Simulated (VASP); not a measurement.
Level of theory: PBEsol GGA, VASP's PBE PAW potentials (set 64) (plane waves; VASP 6.6.1).

The input files of a VASP run:

**POSCAR**
```
BeO
1.0
  1.3475550313  -2.3340341878   0.0000000000
  1.3475550313   2.3340341878   0.0000000000
  0.0000000000   0.0000000000   4.3750920580
Be O
2 2
direct
  0.6666670000   0.3333330000   0.5000633700
  0.3333330000   0.6666670000   0.0000633700
  0.6666670000   0.3333330000   0.8779366300
  0.3333330000   0.6666670000   0.3779366300
```

### INCAR
```
SYSTEM = BeO
PREC = Accurate
ENCUT = 600
EDIFF = 1E-7
NELM = 100
ALGO = Normal
LREAL = .FALSE.
LASPH = .TRUE.
ISMEAR = 0
SIGMA = 0.05
GGA = PS
LWAVE = .FALSE.
LCHARG = .FALSE.
ISIF = 3
IBRION = 2
NSW = 40
EDIFFG = -0.01
PSTRESS = 50
```

File KPOINTS:
```
Automatic mesh
0
G
 10 10 6
0 0 0
```

POTCAR, in this order: Be O (PBE.64 set). Program: vasp_std.

Energy and stress use the plane-wave basis of the starting cell.

Predict the energy per atom (σ→0), volume per atom.

| Property | Value |
|---|---|
| energy per atom (σ→0) | -7412 meV/atom |
| volume per atom | 6.73 Å^3/atom |

**OSZICAR**
```
...
       N       E                     dE             d eps       ncg     rms          rms(c)
DAV:   1    -0.296556084715E+02   -0.16953E-01   -0.14001E-01  1472   0.424E+00    0.656E-01
DAV:   2    -0.296479045113E+02    0.77040E-02   -0.26505E-02  1492   0.167E+00    0.961E-02
DAV:   3    -0.296478691358E+02    0.35375E-04   -0.10354E-03  1544   0.318E-01    0.339E-02
DAV:   4    -0.296478333850E+02    0.35751E-04   -0.57250E-05  1644   0.814E-02    0.146E-02
DAV:   5    -0.296478296911E+02    0.36939E-05   -0.10236E-05  1648   0.307E-02    0.213E-03
DAV:   6    -0.296478296171E+02    0.74054E-07   -0.21732E-07  1472   0.532E-03
   3 F= -.28808128E+02 E0= -.28808128E+02  d E =-.989216E-02
```

The compound is BeO in the wurtzite structure. This run relaxes it under an external pressure of 5 GPa. F and E0 in the last line of OSZICAR are therefore enthalpies, with the pressure–volume term included; the energy per atom in the table leaves that term out. Symmetry was kept, so distortions that lower it aren't found.
